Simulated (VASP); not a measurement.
Crystal: HfTeSe5.

```
Hf Te Se
1.0
     4.88397    0.00000    0.00000
     0.00000    4.88397    0.00000
     0.00000    0.00000    7.84240
Hf Te Se
1 1 5
Cartesian
  0.0000 0.0000 0.0000
  0.0000 0.0000 3.9212
  2.4420 2.4420 0.0000
  2.4420 0.0000 5.4785
  0.0000 2.4420 2.3639
  2.4420 0.0000 2.3639
  0.0000 2.4420 5.4785
```

The cell was built by a generator and needn't be a form met in nature.

| Item | Value |
| --- | --- |
| Program | VASP 6.6.1 |
| Task | relaxation of cell and atoms |
| Functional | PBE |
| Potentials or basis | VASP PAW PBE potentials, release 64 (Hf_pv, Te, Se) |
| Cutoff | 520 eV |
| k mesh | 3 × 3 × 2 |
| Occupations | gaussian, width 0.15 eV |
| Spin | no spin polarisation |

At the start: pressure -5.8 GPa; volume 26.72 Å³/atom.

Problem. How do energy, volume and symmetry change on relaxing?

Solution. Over 19 steps the energy falls by 433.7 meV/atom and the volume is 24.16 Å³/atom (-9.6 %); space group P4/mmm (No. 123, to 0.05 Å).

The path:
```tsv
step	energy change (eV)	largest force (eV/Å)	pressure (GPa)	volume (Å³)
1	0.0000	0.9887	-5.82	187.07
2	-0.8141	1.5930	1.06	161.95
3	-0.8457	1.6585	3.30	156.80
4	-1.4163	1.1386	5.33	151.44
5	-1.6421	0.7216	7.86	146.86
6	-2.2432	0.4223	-0.71	162.36
7	-2.2637	0.3838	-2.59	167.06
8	-2.4457	0.2953	-2.29	166.28
9	-2.7226	0.0167	-0.25	162.67
10	-2.1115	0.6359	13.33	150.44
11	-2.8415	0.2673	1.36	160.68
12	-2.8133	0.5108	5.98	156.03
13	-2.9023	0.4448	3.54	158.22
14	-2.9882	0.2853	2.62	161.68
15	-2.9985	0.2068	2.37	163.07
16	-2.9938	0.0924	2.04	165.76
17	-2.9984	0.1423	2.19	164.44
18	-3.0311	0.0963	0.89	167.14
19	-3.0358	0.0679	-0.18	169.15
```

Final structure:
```
CELL_PARAMETERS angstrom
3.93174 0.00000 0.00000
0.00000 3.93174 0.00000
0.00000 0.00000 10.94193
ATOMIC_POSITIONS crystal
Hf 0.00000 0.00000 0.00000
Te 0.00000 0.00000 0.50000
Se 0.50000 0.50000 0.00000
Se 0.50000 0.00000 0.77355
Se 0.00000 0.50000 0.22645
Se 0.50000 0.00000 0.22645
Se 0.00000 0.50000 0.77355
```

Caveat: the k mesh is coarse (spacing up to 0.43 Å⁻¹), so the values aren't converged; this functional lacks dispersion, which binds the layers, so the pressure and a relaxed spacing across them are unreliable; the relaxation stopped at a loose force limit of 0.08 eV/Å, so its end isn't a converged minimum.

Run time: the PBE cell relaxation behind this (7 atoms in its input) needed 8.2 min of wall time on one MPI rank of Intel Xeon Platinum 8259CL (Skylake/Cascade Lake). Launch command: `mpirun -np 1 vasp_std > vasp.out`. The host was shared with other jobs, which can slow a run.
